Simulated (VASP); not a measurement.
```
TiO2
1.0
    4.59471     0.00000     0.00000
    0.00000     4.59471     0.00000
    0.00000     0.00000     2.94372
Ti O
2 4
Direct
  0.00000   0.00000   0.00000
  0.50000   0.50000   0.50000
  0.30427   0.30427   0.00000
  0.80427   0.19573   0.50000
  0.19573   0.80427   0.50000
  0.69573   0.69573   0.00000
```

The numbers are results of PBEsol GGA, VASP's PBE PAW potentials (set 64) (plane waves; VASP 6.6.1), not measurements. Numerical set-up: 600 eV cut-off, 8×8×10 Γ-centred mesh, Gaussian smearing of 0.050 eV, potentials Ti_sv O.

Each row applies one change to this cell, which was relaxed at other settings and keeps the small stress of the first row; at a fixed cut-off the stress holds a Pulay part, so it need not integrate to ΔE exactly. Stress is in GPa, positive when the cell is compressed; gaps are those on the k-mesh, and 0.00 means metallic.

```tsv
change	ΔE (meV/atom)	σxx	σyy	σzz	largest shear component, with its sign (GPa)	largest force (eV/Å)	gap (eV)
none	0.0	-0.35	-0.35	-0.52	0.00	0.015	1.83
uniaxial strain of +0.5 % along z with the ions relaxed	0.4	-1.11	-1.11	-2.91	0.00	0.002	1.82
uniaxial strain of -0.5 % along z with the ions relaxed	0.4	0.50	0.50	2.03	0.00	0.000	1.84
uniaxial strain of +1.0 % along z with the ions relaxed	1.6	-1.89	-1.89	-5.27	0.00	0.004	1.81
uniaxial strain of -1.0 % along z with the ions relaxed	1.6	1.31	1.31	4.60	0.00	0.001	1.85
uniaxial strain of +1.5 % along z with the ions relaxed	3.5	-2.65	-2.65	-7.56	0.00	0.000	1.79
uniaxial strain of -1.5 % along z with the ions relaxed	3.7	2.14	2.14	7.26	0.00	0.004	1.86
uniaxial strain of +2.0 % along z with the ions relaxed	6.2	-3.40	-3.40	-9.77	0.00	0.000	1.78
uniaxial strain of -2.0 % along z with the ions relaxed	6.6	3.01	3.01	10.01	0.00	0.000	1.87
uniaxial strain of +2.5 % along z with the ions relaxed	9.5	-4.13	-4.13	-11.91	0.00	0.000	1.77
uniaxial strain of -2.5 % along z with the ions relaxed	10.5	3.88	3.88	12.83	0.00	0.000	1.88
uniaxial strain of +3.0 % along z with the ions relaxed	13.6	-4.86	-4.86	-13.98	0.00	0.000	1.75
uniaxial strain of -3.0 % along z with the ions relaxed	15.2	4.78	4.78	15.73	0.00	0.000	1.88
```

Failed runs are left out, and for metals the shear rows, which the mesh's noise covers.

The compound is TiO2 in the rutile structure. The ions were relaxed with its P4₂/mnm symmetry held, so a polar distortion, which stretching along z favours, could not develop; the most stretched cells need not be true minima.
